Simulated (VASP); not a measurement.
Here is the system:

```xyz
2
Lattice="2.8891 0.0000 0.0000 0.0000 2.8891 0.0000 0.0000 0.0000 2.8891" Properties=species:S:1:pos:R:3 pbc="T T T"
Zn     1.4446     1.4446     1.4446
Ni     0.0000     0.0000     0.0000
```

All values below come from PBE GGA, VASP's PBE PAW potentials (set 64) (plane waves; VASP 6.6.1). Numerical set-up: 400 eV cut-off, 11×11×11 Γ-centred mesh, first-order Methfessel-Paxton smearing of 0.10 eV, potentials Zn Ni.

Question: What does the run give for the energy per atom (σ→0)?

Answer: 
* **energy per atom (σ→0)**: -3.528 eV/atom

The absolute energy has meaning only against runs of the same code, potentials and settings.

The structure comes from a computed database's ZnNi entry (Pm-3m); how it stands against other phases isn't given here. The cell was not relaxed at this level. The run is not spin-polarised, so no magnetic state was tried.
